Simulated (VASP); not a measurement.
# CoRe (P-6m2) in VASP: single point with PBEsol

Aim: the single point of CoRe with PBEsol.

Everything below comes from runs of VASP 6.6.1. Logs are shortened: lines on timing, memory, paths and dates and some standing lists are left out, and cuts for length are marked.

## (1) The structure

Symmetry: P-6m2, No. 187, hexagonal system. Conventional cell: a = 2.633 Å, b = 2.633 Å, c = 4.299 Å, α = 90.00°, β = 90.00°, γ = 120.00°. Co (site symmetry -6m2) has 6 Co at 2.63 Å and 6 Re at 2.63 Å as nearest neighbours. Re (site symmetry -6m2) has 6 Re at 2.63 Å and 6 Co at 2.63 Å as nearest neighbours.

The cell was built by a generator and needn't be a form met in nature.

## (2) Single point, PBEsol, collinear spin, typed start

The input, INCAR:

```
PREC = Accurate
ENCUT = 520
EDIFF = 1E-7
ISMEAR = 0
SIGMA = 0.1
LREAL = False
LASPH = True
NELM = 150
ALGO = Fast
ISIF = 2
LWAVE = False
LCHARG = False
ISPIN = 2
MAGMOM = 1.8 0
LORBIT = 11
LMAXMIX = 4
GGA = PS
NBANDS = 19
```

The input, KPOINTS:

```
Automatic mesh
0
Gamma
  9 9 4
```

The input, POSCAR:

```
CoRe
1.0
    2.6328100000      0.0000000000      0.0000000000
   -1.3164000000      2.2800800000      0.0000000000
    0.0000000000      0.0000000000      4.2993800000
Co Re
1 1
Direct
    0.3333333300      0.6666666700      0.2500000000
    0.6666666700      0.3333333300      0.7500000000
```

Potentials or basis: VASP PAW PBE potentials, release 64 (Co, Re).

Started as:

```
> cat potpaw_PBE.64/Co/POTCAR potpaw_PBE.64/Re/POTCAR > POTCAR
> mpirun -np 1 vasp_std > vasp.out
```

OUTCAR:

```text
PREC = Accurate
   ENCUT = 520
   EDIFF = 1E-7
   ISMEAR = 0
   LREAL = False
   LASPH = True
   NELM = 150
   ISIF = 2
   ISPIN = 2
   LORBIT = 11
   GGA = PS

 ion  position               nearest neighbor table
   1  0.333  0.667  0.250-   2 2.63   2 2.63   2 2.63   2 2.63   2 2.63   2 2.63
   2  0.667  0.333  0.750-   1 2.63   1 2.63   1 2.63   1 2.63   1 2.63   1 2.63

  LATTYP: Found a hexagonal cell.
 ALAT       =     2.6328100000
 C/A-ratio  =     1.6330004824

  Lattice vectors:

 A1 = (   2.6328100000,   0.0000000000,   0.0000000000)
 A2 = (  -1.3164000000,   2.2800800000,   0.0000000000)
 A3 = (   0.0000000000,   0.0000000000,   4.2993800000)

Analysis of symmetry for initial positions (statically):
=====================================================================
 Subroutine PRICEL returns:
 Original cell was already a primitive cell.

 Routine SETGRP: Setting up the symmetry group for a
 hexagonal supercell.

 Subroutine GETGRP returns: Found 12 space group operations
 (whereof  6 operations were pure point group operations)
 out of a pool of 24 trial point group operations.

The static configuration has the point symmetry C_3v.
 The point group associated with its full space group is D_3h.

Analysis of symmetry for dynamics (positions and initial velocities):
=====================================================================
 Subroutine PRICEL returns:
 Original cell was already a primitive cell.

 Routine SETGRP: Setting up the symmetry group for a
 hexagonal supercell.

 Subroutine GETGRP returns: Found 12 space group operations
 (whereof  6 operations were pure point group operations)
 out of a pool of 24 trial point group operations.

The dynamic configuration has the point symmetry C_3v.
 The point group associated with its full space group is D_3h.

Analysis of structural, dynamic, and magnetic symmetry:
=====================================================================
 Subroutine PRICEL returns:
 Original cell was already a primitive cell.

 Routine SETGRP: Setting up the symmetry group for a
 hexagonal supercell.

 Subroutine GETGRP returns: Found 12 space group operations
 (whereof  6 operations were pure point group operations)
 out of a pool of 24 trial point group operations.

The overall configuration has the point symmetry C_3v.
 The point group associated with its full space group is D_3h.

 Subroutine INISYM returns: Found 12 space group operations
 (whereof  6 operations are pure point group operations),
 and found     1 'primitive' translations

----------------------------------------------------------------------------------------

                                     Primitive cell

  volume of cell :      25.8093

  direct lattice vectors                    reciprocal lattice vectors
     2.632810000  0.000000000  0.000000000     0.379822319  0.219289718  0.000000000
    -1.316400000  2.280080000  0.000000000     0.000000000  0.438581102  0.000000000
     0.000000000  0.000000000  4.299380000     0.000000000  0.000000000  0.232591676

  length of vectors
     2.632810000  2.632807203  4.299380000     0.438580636  0.438581102  0.232591676

  position of ions in fractional coordinates (direct lattice)
     0.333333330  0.666666670  0.250000000
     0.666666670  0.333333330  0.750000000

  ion indices of the primitive-cell ions
   primitive index   ion index
                 1           1
                 2           2

----------------------------------------------------------------------------------------

 KPOINTS: Automatic mesh

Automatic generation of k-mesh.
 Grid dimensions read from file:
 generate k-points for:    9    9    4

 Generating k-lattice:

  Cartesian coordinates                     Fractional coordinates (reciprocal lattice)
     0.042202480  0.024365524  0.000000000     0.111111111 -0.000000000  0.000000000
     0.000000000  0.048731234  0.000000000     0.000000000  0.111111111  0.000000000
     0.000000000  0.000000000  0.058147919     0.000000000  0.000000000  0.250000000

  Length of vectors
     0.048731182  0.048731234  0.058147919

  Shift w.r.t. Gamma in fractional coordinates (k-lattice)
     0.000000000  0.000000000  0.000000000

 Subroutine IBZKPT returns following result:
 ===========================================

 Found     36 irreducible k-points:

 Following reciprocal coordinates:
            Coordinates               Weight
  0.000000  0.000000  0.000000      1.000000
  0.111111  0.000000  0.000000      6.000000
  0.222222  0.000000  0.000000      6.000000
  0.333333  0.000000  0.000000      6.000000
  0.444444  0.000000  0.000000      6.000000
  0.111111  0.111111  0.000000      6.000000
[... 16 lines left out ...]
  0.333333  0.222222  0.250000     24.000000
  0.333333  0.333333  0.250000      4.000000
 [... further k-points ...]
   k-points           NKPTS =     36   k-points in BZ     NKDIM =     36   number of bands    NBANDS=     19
   number of dos      NEDOS =    301   number of ions     NIONS =      2
   total plane-waves  NPLWV =  12800
   dimension x,y,z NGX =    20 NGY =   20 NGZ =   32
   dimension x,y,z NGXF=    40 NGYF=   40 NGZF=   64
   ions per type =               1   1
   NGX,Y,Z   is equivalent  to a cutoff of  12.63, 12.63, 12.37 a.u.
   NGXF,Y,Z  is equivalent  to a cutoff of  25.26, 25.26, 24.75 a.u.
 SYSTEM =  unknown system
   PREC   = accura    normal or accurate (medium, high low for compatibility)
   ISTART =      0    job   : 0-new  1-cont  2-samecut
   ICHARG =      2    charge: 1-file 2-atom 10-const
   ISPIN  =      2    spin polarized calculation?
   LNONCOLLINEAR =      F non collinear calculations
   LSORBIT =      F    spin-orbit coupling
   LASPH  =      T    aspherical Exc in radial PAW
   ENCUT  =  520.0 eV  38.22 Ry    6.18 a.u.   4.90  4.90  7.99*2*pi/ulx,y,z
   NELM   =    150;   NELMIN=  2; NELMDL= -5     # of ELM steps
   EDIFF  = 0.1E-06   stopping-criterion for ELM
   LREAL  =      F    real-space projection
   EDIFFG = 0.1E-05   stopping-criterion for IOM
   NSW    =      0    number of steps for IOM
   IBRION =     -1    ionic relax: 0-MD 1-quasi-New 2-CG
   NFREE  =      0    steps in history (QN), initial steepest desc. (CG)
   ISIF   =      2    stress and relaxation
   ISYM   =      2    0-nonsym 1-usesym 2-fastsym
   POTIM  = 0.5000    time-step for ionic-motion
   TEBEG  =    0.0;   TEEND  =   0.0 temperature during run
   PSTRESS=    0.0 pullay stress
   NELECT =      16.0000    total number of electrons
   NUPDOWN=      -1.0000    fix difference up-down
   EMIN   =  10.00;   EMAX   =-10.00  energy-range for DOS
   EFERMI =   0.00;   METHOD = LEGACY
   ISMEAR =     0;   SIGMA  =   0.10  broadening in eV -4-tet -1-fermi 0-gaus
   EFERMI_NEDOS =   21; number of points for ismear=-14 and -15
   IALGO  =     68    algorithm
   IMIX   =      4    mixing-type and parameters
     AMIX     =   0.40;   BMIX     =  1.00
     AMIX_MAG =   1.60;   BMIX_MAG =  1.00
  volume/ion in A,a.u.               =      12.90        87.08
  Fermi-wavevector in a.u.,A,eV,Ry     =   1.395907  2.637881 26.511702  1.948555
  Thomas-Fermi vector in A             =   2.519313
   LORBIT       =     11    0 simple, 1 ext, 2 COOP (PROOUT), +10 PAW based schemes
   GGA     = PS    functional components
   LHFCALC =     F    Hartree Fock is set to
   AEXX    =    0.0000 exact exchange contribution
   IVDW    =     0    specifies the selected vdW correction
   LEPSILON=     F    determine dielectric tensor
   LRPA    =     F    only Hartree local field effects (RPA)
 spin polarized calculation
 RMM-DIIS sequential band-by-band and
 Gauss-broadening in eV      SIGMA  =   0.10
  energy-cutoff  :      520.00
  volume of cell :       25.81
 maximum number of plane-waves:       706
 NGX is ok and might be reduce to    20
   NGX =  9   NGY =  9   NGZ = 15

 number of electron      16.0000008 magnetization       0.6589956

 Free energy of the ion-electron system (eV)
  ---------------------------------------------------
  ext. energy  EPLUGINS =         0.00000000
  ---------------------------------------------------
  free energy    TOTEN  =       -20.92252386 eV

  energy without entropy =      -20.91536030  energy(sigma->0) =      -20.91894208

 E-fermi :   8.7296     XC(G=0): -13.6483

 val. band max:        8.7095645921   @ k =   0.2222   0.2222   0.0000
 cond. band min:       8.7309305091   @ k =   0.0000   0.0000   0.0000
 fundamental gap:      0.0213659170
 Fermi energy:         8.7296020999

 spin component 1

 k-point     1 :       0.0000    0.0000    0.0000
  band No.  band energies     occupation
      1      -0.9326      1.00000
      2       2.6713      1.00000
      3       6.5626      1.00000
      4       6.7545      1.00000
      5       6.7545      1.00000
      6       7.3172      1.00000
[... 11 lines left out ...]
     18      31.1657      0.00000
     19      33.2172      0.00000
[... 485 lines left out ...]
 k-point    24 :       0.3333    0.3333    0.2500
  band No.  band energies     occupation
      1       4.4350      1.00000
      2       4.5372      1.00000
      3       5.1113      1.00000
      4       5.4371      1.00000
      5       6.0414      1.00000
      6       6.4646      1.00000
[... 11 lines left out ...]
     18      27.9402      0.00000
     19      27.9964      0.00000

 [... further k-points ...]

 spin component 2

 k-point     1 :       0.0000    0.0000    0.0000
  band No.  band energies     occupation
      1      -0.9327      1.00000
      2       2.7285      1.00000
      3       7.0533      1.00000
      4       7.0533      1.00000
      5       7.0851      1.00000
      6       7.8142      1.00000
[... 11 lines left out ...]
     18      31.2752      0.00000
     19      33.1689      0.00000
[... 485 lines left out ...]
 k-point    24 :       0.3333    0.3333    0.2500
  band No.  band energies     occupation
      1       4.5803      1.00000
      2       4.6705      1.00000
      3       5.4090      1.00000
      4       5.6212      1.00000
      5       6.0215      1.00000
      6       7.0590      1.00000
[... 11 lines left out ...]
     18      27.9737      0.00000
     19      28.0406      0.00000

 [... further k-points ...]
[... 5 lines left out ...]
  --------------------------------------------------------------------------------------
  -------------------------------------------------------------------------------------
  Total       -0.5421297     -0.5421296     -3.4353806     -0.0000012      0.0000000      0.0000000
  in kB      -33.6541292    -33.6541191   -213.2602945     -0.0000738      0.0000000      0.0000000
  external PRESSURE =     -93.5228476 kB  Pullay stress =       0.0000000 kB

 VOLUME and BASIS-vectors are now :
 -----------------------------------------------------------------------------
  energy-cutoff  :      520.00
  volume of cell :       25.81
      direct lattice vectors                 reciprocal lattice vectors
     2.632810000  0.000000000  0.000000000     0.379822319  0.219289718  0.000000000
    -1.316400000  2.280080000  0.000000000     0.000000000  0.438581102  0.000000000
     0.000000000  0.000000000  4.299380000     0.000000000  0.000000000  0.232591676

 POSITION                                       TOTAL-FORCE (eV/Angst)
 -----------------------------------------------------------------------------------
      0.00000      1.52005      1.07485        -0.000000      0.000000     -0.000000
      1.31641      0.76003      3.22454         0.000000      0.000000      0.000000
 -----------------------------------------------------------------------------------
    total drift:                               -0.000021     -0.000002     -0.000000

  FREE ENERGIE OF THE ION-ELECTRON SYSTEM (eV)
  ---------------------------------------------------
  free  energy   TOTEN  =       -20.9225238556 eV

  energy  without entropy=      -20.9153603036  energy(sigma->0) =      -20.91894208

 total charge

# of ion       s       p       d       tot
------------------------------------------
    1        0.451   0.525   7.285   8.260
    2        0.663   0.681   4.872   6.216
--------------------------------------------------
tot          1.113   1.206  12.157  14.476

 magnetization (x)

# of ion       s       p       d       tot
------------------------------------------
    1       -0.003  -0.001   0.734   0.730
    2       -0.003  -0.014  -0.047  -0.064
--------------------------------------------------
tot         -0.006  -0.015   0.686   0.666
```

Wall time 25 s (1 thread of Intel Xeon 6975P-C (Granite Rapids), shared host); peak memory 0.16 GiB.

What came out:

* Free energy: -20.9225 eV
* Pressure: -9.4 GPa
* Band gap on the k mesh: none (metal or under the smearing width)
* Net moment: 0.66 μB per cell
* Site moments: Co +0.73; Re -0.06 μB
* Valence electrons inside the program's atomic spheres: Co 8.26; Re 6.22

Stress tensor (GPa, compression positive):
```
 -3.37   0.00   0.00
  0.00  -3.37   0.00
  0.00   0.00 -21.33
```

Levels at points of the mesh, in eV from the Fermi level:
Spin up:
```csv
k point,band 4,band 5,band 6,band 7,band 8,band 9,band 10,band 11,band 12,band 13
"(0.00, 0.00, 0.00)",-1.98,-1.98,-1.41,-1.41,-1.27,-1.27,0.01,2.45,2.45,8.37
"(0.00, 0.00, 0.50)",-2.49,-2.15,-2.15,-2.00,-2.00,-0.36,-0.36,2.40,2.40,12.63
```
Spin down:
```tsv
k point	band 6	band 7	band 8	band 9	band 10	band 11
(0.00, 0.00, 0.00)	-0.92	-0.92	-0.67	-0.67	0.00	2.47
(0.00, 0.00, 0.50)	-1.90	-1.24	-1.24	0.13	0.13	2.42
```

Caveat: the k mesh is coarse (spacing up to 0.37 Å⁻¹), so the values aren't converged; the PAW data sets were made with another functional, which shifts forces and pressure a little.
